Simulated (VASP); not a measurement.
# LuAg3 (Fm-3m) in VASP: further runs

The runs below take LuAg3 through single point, relaxation of cell and atoms, with PBEsol.

All numbers are computed with VASP 6.6.1; they aren't measurements. Logs are shortened: lines on timing, memory, paths and dates and some standing lists are left out, and cuts for length are marked.

## Step 1: The cell of the first run

The structure is cubic, space group Fm-3m (No. 225). Conventional cell: a = 6.705 Å, b = 6.705 Å, c = 6.705 Å, α = 90.00°, β = 90.00°, γ = 90.00°. Lu (site symmetry m-3m) has 14 Ag at 2.90 to 3.35 Å within 3.8 Å. Ag (site symmetry m-3m) has 8 Ag at 2.90 Å and 6 Lu at 3.35 Å within 3.8 Å. Within 3.8 Å of Ag (site symmetry -43m) lie 4 Lu at 2.90 Å and 10 Ag at 2.90 to 3.35 Å.

## Step 2: Single point, PBEsol

File INCAR:

```
PREC = Accurate
ENCUT = 520
EDIFF = 1E-6
ISMEAR = -1
SIGMA = 0.1
LREAL = F
LASPH = T
NELM = 60
ALGO = Normal
ISIF = 2
LWAVE = F
LCHARG = F
GGA = PS
NBANDS = 37
```

File KPOINTS:

```
regular mesh
0
Gamma
  6 6 6
```

File POSCAR:

```
LuAg3
1.0
    0.0000000000      3.3522835135      3.3522835135
    3.3522835135      0.0000000000      3.3522835135
    3.3522835135      3.3522835135      0.0000000000
Lu Ag
1 3
Direct
    0.0000000000      0.0000000000      0.0000000000
    0.5000000000      0.5000000000      0.5000000000
    0.2500000000      0.2500000000      0.2500000000
    0.7500000000      0.7500000000      0.7500000000
```

Potentials or basis: VASP PAW PBE potentials, release 64 (Lu, Ag).

On the command line:

```sh
cat potpaw_PBE.64/Lu/POTCAR potpaw_PBE.64/Ag/POTCAR > POTCAR
mpirun -np 1 vasp_std > vasp.out
```

OUTCAR:

```text
PREC = Accurate
   ENCUT = 520
   EDIFF = 1E-6
   ISMEAR = -1
   LREAL = F
   LASPH = T
   NELM = 60
   ISIF = 2
   GGA = PS

 ion  position               nearest neighbor table
   1  0.000  0.000  0.000-   4 2.90   4 2.90   4 2.90   3 2.90   4 2.90   3 2.90   3 2.90   3 2.90
                             2 3.35   2 3.35   2 3.35   2 3.35   2 3.35   2 3.35
   2  0.500  0.500  0.500-   3 2.90   3 2.90   3 2.90   3 2.90   4 2.90   4 2.90   4 2.90   4 2.90
                             1 3.35   1 3.35   1 3.35   1 3.35   1 3.35   1 3.35
   3  0.250  0.250  0.250-   1 2.90   1 2.90   1 2.90   1 2.90   2 2.90   2 2.90   2 2.90   2 2.90
                             4 3.35   4 3.35   4 3.35   4 3.35   4 3.35   4 3.35
   4  0.750  0.750  0.750-   2 2.90   2 2.90   2 2.90   1 2.90   2 2.90   1 2.90   1 2.90   1 2.90
                             3 3.35   3 3.35   3 3.35   3 3.35   3 3.35   3 3.35

  LATTYP: Found a face centered cubic cell.
 ALAT       =     6.7045670270

  Lattice vectors:

 A1 = (   0.0000000000,   3.3522835135,   3.3522835135)
 A2 = (   3.3522835135,   0.0000000000,   3.3522835135)
 A3 = (   3.3522835135,   3.3522835135,   0.0000000000)

Analysis of symmetry for initial positions (statically):
=====================================================================
 Subroutine PRICEL returns:
 Original cell was already a primitive cell.

 Routine SETGRP: Setting up the symmetry group for a
 face centered cubic supercell.

 Subroutine GETGRP returns: Found 48 space group operations
 (whereof 48 operations were pure point group operations)
 out of a pool of 48 trial point group operations.

The static configuration has the point symmetry O_h .

Analysis of symmetry for dynamics (positions and initial velocities):
=====================================================================
 Subroutine PRICEL returns:
 Original cell was already a primitive cell.

 Routine SETGRP: Setting up the symmetry group for a
 face centered cubic supercell.

 Subroutine GETGRP returns: Found 48 space group operations
 (whereof 48 operations were pure point group operations)
 out of a pool of 48 trial point group operations.

The dynamic configuration has the point symmetry O_h .

 Subroutine INISYM returns: Found 48 space group operations
 (whereof 48 operations are pure point group operations),
 and found     1 'primitive' translations

----------------------------------------------------------------------------------------

                                     Primitive cell

  volume of cell :      75.3446

  direct lattice vectors                    reciprocal lattice vectors
     0.000000000  3.352283514  3.352283514    -0.149152062  0.149152062  0.149152062
     3.352283514  0.000000000  3.352283514     0.149152062 -0.149152062  0.149152062
     3.352283514  3.352283514  0.000000000     0.149152062  0.149152062 -0.149152062

  length of vectors
     4.740844810  4.740844810  4.740844810     0.258338950  0.258338950  0.258338950

  position of ions in fractional coordinates (direct lattice)
     0.000000000  0.000000000  0.000000000
     0.500000000  0.500000000  0.500000000
     0.250000000  0.250000000  0.250000000
     0.750000000  0.750000000  0.750000000

  ion indices of the primitive-cell ions
   primitive index   ion index
                 1           1
                 2           2
                 3           3
                 4           4

----------------------------------------------------------------------------------------

 KPOINTS: regular mesh

Automatic generation of k-mesh.
 Grid dimensions read from file:
 generate k-points for:    6    6    6

 Generating k-lattice:

  Cartesian coordinates                     Fractional coordinates (reciprocal lattice)
    -0.024858677  0.024858677  0.024858677     0.166666667  0.000000000  0.000000000
     0.024858677 -0.024858677  0.024858677     0.000000000  0.166666667  0.000000000
     0.024858677  0.024858677 -0.024858677     0.000000000  0.000000000  0.166666667

  Length of vectors
     0.043056492  0.043056492  0.043056492

  Shift w.r.t. Gamma in fractional coordinates (k-lattice)
     0.000000000  0.000000000  0.000000000

 Subroutine IBZKPT returns following result:
 ===========================================

 Found     16 irreducible k-points:

 Following reciprocal coordinates:
            Coordinates               Weight
  0.000000  0.000000  0.000000      1.000000
  0.166667  0.000000  0.000000      8.000000
  0.333333  0.000000  0.000000      8.000000
  0.500000  0.000000  0.000000      4.000000
  0.166667  0.166667  0.000000      6.000000
  0.333333  0.166667  0.000000     24.000000
[... 8 lines left out ...]
 -0.333333  0.333333  0.166667     24.000000
 -0.333333  0.500000  0.166667     12.000000
   k-points           NKPTS =     16   k-points in BZ     NKDIM =     16   number of bands    NBANDS=     37
   number of dos      NEDOS =    301   number of ions     NIONS =      4
   total plane-waves  NPLWV =  46656
   dimension x,y,z NGX =    36 NGY =   36 NGZ =   36
   dimension x,y,z NGXF=    72 NGYF=   72 NGZF=   72
   ions per type =               1   3
   NGX,Y,Z   is equivalent  to a cutoff of  12.62, 12.62, 12.62 a.u.
   NGXF,Y,Z  is equivalent  to a cutoff of  25.25, 25.25, 25.25 a.u.
 SYSTEM =  unknown system
   PREC   = accura    normal or accurate (medium, high low for compatibility)
   ISTART =      0    job   : 0-new  1-cont  2-samecut
   ICHARG =      2    charge: 1-file 2-atom 10-const
   ISPIN  =      1    spin polarized calculation?
   LNONCOLLINEAR =      F non collinear calculations
   LSORBIT =      F    spin-orbit coupling
   LASPH  =      T    aspherical Exc in radial PAW
   ENCUT  =  520.0 eV  38.22 Ry    6.18 a.u.   8.81  8.81  8.81*2*pi/ulx,y,z
   NELM   =     60;   NELMIN=  2; NELMDL= -5     # of ELM steps
   EDIFF  = 0.1E-05   stopping-criterion for ELM
   LREAL  =      F    real-space projection
   EDIFFG = 0.1E-04   stopping-criterion for IOM
   NSW    =      0    number of steps for IOM
   IBRION =     -1    ionic relax: 0-MD 1-quasi-New 2-CG
   NFREE  =      0    steps in history (QN), initial steepest desc. (CG)
   ISIF   =      2    stress and relaxation
   ISYM   =      2    0-nonsym 1-usesym 2-fastsym
   POTIM  = 0.5000    time-step for ionic-motion
   TEBEG  =    0.0;   TEEND  =   0.0 temperature during run
   PSTRESS=    0.0 pullay stress
   NELECT =      58.0000    total number of electrons
   NUPDOWN=      -1.0000    fix difference up-down
   EMIN   =  10.00;   EMAX   =-10.00  energy-range for DOS
   EFERMI =   0.00;   METHOD = LEGACY
   ISMEAR =    -1;   SIGMA  =   0.10  broadening in eV -4-tet -1-fermi 0-gaus
   EFERMI_NEDOS =   21; number of points for ismear=-14 and -15
   IALGO  =     38    algorithm
   IMIX   =      4    mixing-type and parameters
     AMIX     =   0.40;   BMIX     =  1.00
     AMIX_MAG =   1.60;   BMIX_MAG =  1.00
  volume/ion in A,a.u.               =      18.84       127.11
  Fermi-wavevector in a.u.,A,eV,Ry     =   1.500376  2.835299 30.628455  2.251128
  Thomas-Fermi vector in A             =   2.611884
   LORBIT       =      0    0 simple, 1 ext, 2 COOP (PROOUT), +10 PAW based schemes
   GGA     = PS    functional components
   LHFCALC =     F    Hartree Fock is set to
   AEXX    =    0.0000 exact exchange contribution
   IVDW    =     0    specifies the selected vdW correction
   LEPSILON=     F    determine dielectric tensor
   LRPA    =     F    only Hartree local field effects (RPA)
 non-spin polarized calculation
  energy-cutoff  :      520.00
  volume of cell :       75.34
 maximum number of plane-waves:      2085
   NGX = 17   NGY = 17   NGZ = 17

 number of electron      57.9999995 magnetization

 Free energy of the ion-electron system (eV)
  ---------------------------------------------------
  ext. energy  EPLUGINS =         0.00000000
  ---------------------------------------------------
  free energy    TOTEN  =       -15.71828511 eV

  energy without entropy =      -15.64935617  energy(sigma->0) =      -15.68382064

 E-fermi :   6.8665     XC(G=0): -12.2025

 val. band max:        6.8419616577   @ k =   0.5000   0.5000   0.0000
 cond. band min:       6.9170706863   @ k =   0.5000   0.3333   0.0000
 fundamental gap:      0.0751090286
 Fermi energy:         6.8664797048

 k-point     1 :       0.0000    0.0000    0.0000
  band No.  band energies     occupation
      1     -49.6390      2.00000
      2     -20.3288      2.00000
      3     -20.3288      2.00000
      4     -20.3288      2.00000
      5      -0.8960      2.00000
      6       0.5774      2.00000
[... 29 lines left out ...]
     36      12.1494      0.00000
     37      12.9977      0.00000

 k-point     2 :       0.1667    0.0000    0.0000
  band No.  band energies     occupation
      1     -49.6389      2.00000
      2     -20.3325      2.00000
      3     -20.3291      2.00000
      4     -20.3291      2.00000
      5      -0.5461      2.00000
      6       0.7055      2.00000
[... 29 lines left out ...]
     36      13.1818      0.00000
     37      13.1818      0.00000

 k-point     3 :       0.3333    0.0000    0.0000
  band No.  band energies     occupation
      1     -49.6388      2.00000
      2     -20.3401      2.00000
      3     -20.3298      2.00000
      4     -20.3298      2.00000
      5       0.3545      2.00000
      6       0.9899      2.00000
[... 29 lines left out ...]
     36      12.6583      0.00000
     37      14.7423      0.00000

 k-point     4 :       0.5000    0.0000    0.0000
  band No.  band energies     occupation
      1     -49.6387      2.00000
      2     -20.3439      2.00000
      3     -20.3302      2.00000
      4     -20.3302      2.00000
      5       0.9820      2.00000
      6       1.1535      2.00000
[... 29 lines left out ...]
     36      11.9145      0.00000
     37      15.5100      0.00000
[... 363 lines left out ...]
      1     -49.6387      2.00000
      2     -20.3404      2.00000
      3     -20.3334      2.00000
      4     -20.3307      2.00000
      5       0.7320      2.00000
      6       0.8169      2.00000
[... 29 lines left out ...]
     36      13.1445      0.00000
     37      14.5325      0.00000

 k-point    15 :      -0.3333    0.3333    0.1667
  band No.  band energies     occupation
      1     -49.6386      2.00000
      2     -20.3398      2.00000
      3     -20.3361      2.00000
      4     -20.3312      2.00000
      5       0.7992      2.00000
      6       0.8779      2.00000
[... 29 lines left out ...]
     36      13.4865      0.00000
     37      15.7707      0.00000

 k-point    16 :      -0.3333    0.5000    0.1667
  band No.  band energies     occupation
      1     -49.6386      2.00000
      2     -20.3414      2.00000
      3     -20.3347      2.00000
      4     -20.3318      2.00000
      5       0.6384      2.00000
      6       0.7378      2.00000
[... 29 lines left out ...]
     36      13.7851      0.00000
     37      15.7068      0.00000

------------------------ aborting loop because EDIFF is reached ----------------------------------------

  FORCE on cell =-STRESS in cart. coord.  units (eV):
  Direction    XX          YY          ZZ          XY          YZ          ZX
  --------------------------------------------------------------------------------------
  -------------------------------------------------------------------------------------
  Total       -0.0811729     -0.0811729     -0.0811729      0.0000000      0.0000000     -0.0000000
  in kB       -1.7261130     -1.7261130     -1.7261130      0.0000000      0.0000000     -0.0000000
  external PRESSURE =      -1.7261130 kB  Pullay stress =       0.0000000 kB

 VOLUME and BASIS-vectors are now :
 -----------------------------------------------------------------------------
  energy-cutoff  :      520.00
  volume of cell :       75.34
      direct lattice vectors                 reciprocal lattice vectors
     0.000000000  3.352283514  3.352283514    -0.149152062  0.149152062  0.149152062
     3.352283514  0.000000000  3.352283514     0.149152062 -0.149152062  0.149152062
     3.352283514  3.352283514  0.000000000     0.149152062  0.149152062 -0.149152062

 POSITION                                       TOTAL-FORCE (eV/Angst)
 -----------------------------------------------------------------------------------
      0.00000      0.00000      0.00000         0.000000      0.000000      0.000000
      3.35228      3.35228      3.35228         0.000000      0.000000      0.000000
      1.67614      1.67614      1.67614        -0.000000     -0.000000     -0.000000
      5.02843      5.02843      5.02843        -0.000000      0.000000      0.000000
 -----------------------------------------------------------------------------------
    total drift:                               -0.000000      0.000000      0.000000

  FREE ENERGIE OF THE ION-ELECTRON SYSTEM (eV)
  ---------------------------------------------------
  free  energy   TOTEN  =       -15.7182851069 eV

  energy  without entropy=      -15.6493561678  energy(sigma->0) =      -15.68382064
```

Wall time 37 s (1 thread of Intel Xeon 6975P-C (Granite Rapids), shared host); peak memory 0.23 GiB.

Results:

* Free energy: -15.7183 eV
* Pressure: -0.2 GPa
* Band gap on the k mesh: zero (bands 29 and 30 overlap by 2.18 eV)

Caveat: the PAW data sets were made with another functional, which shifts forces and pressure a little; spin-orbit coupling is left out, which moves the levels of the heavy elements.

## Step 3: Relaxation of cell and atoms, PBEsol

File INCAR:

```
PREC = Accurate ; ENCUT = 600
EDIFF = 1E-6 ; ISMEAR = -1
SIGMA = 0.1 ; LREAL = F
LASPH = T ; NELM = 80
ALGO = Normal ; ISIF = 3
LWAVE = F ; LCHARG = F
GGA = PS ; IBRION = 2
NSW = 80 ; EDIFFG = -0.03
```

File KPOINTS:

```
Automatic mesh
0
Gamma
  6 6 6
```

POSCAR is that of step 2.

Potentials or basis: VASP PAW PBE potentials, release 64 (Lu, Ag).

On the command line:

```sh
cat potpaw_PBE.64/Lu/POTCAR potpaw_PBE.64/Ag/POTCAR > POTCAR
mpirun -np 1 vasp_std > vasp.out
```

It took 58 s on 1 thread of Intel Xeon 6975P-C (Granite Rapids), shared host; peak memory 0.27 GiB.

The run converged. Its results:

| Property | Result |
| --- | --- |
| Free energy | -15.7189 eV |
| Pressure after relaxing | 0.1 GPa |
| Band gap on the k mesh | zero (bands 29 and 30 overlap by 2.18 eV) |

Final structure:
```xyz
4
Lattice="0.0000 3.3523 3.3523 3.3523 0.0000 3.3523 3.3523 3.3523 0.0000" Properties=species:S:1:pos:R:3 pbc="T T T"
Lu    0.0000    0.0000    0.0000
Ag    3.3523    3.3523    3.3523
Ag    1.6761    1.6761    1.6761
Ag    5.0284    5.0284    5.0284
```

Levels at points of the mesh, in eV from the Fermi level:
| k point | band 26 | band 27 | band 28 | band 29 | band 30 | band 31 | band 32 | band 33 |
| --- | --- | --- | --- | --- | --- | --- | --- | --- |
| (0.00, 0.00, 0.00) | -3.99 | -3.99 | 0.87 | 0.87 | 0.87 | 3.50 | 3.50 | 4.00 |
| (0.50, 0.00, 0.00) | -3.79 | -3.79 | -2.86 | 0.43 | 0.43 | 2.31 | 3.09 | 3.09 |
| (0.50, 0.50, 0.00) | -3.87 | -3.06 | -2.40 | -0.26 | -0.02 | -0.02 | 3.07 | 3.14 |

Caveat: the relaxation stopped at its first step, so nothing moved; the PAW data sets were made with another functional, which shifts forces and pressure a little; spin-orbit coupling is left out, which moves the levels of the heavy elements.

The gap in the log of VASP goes by the Fermi energy; the results here count the filled bands.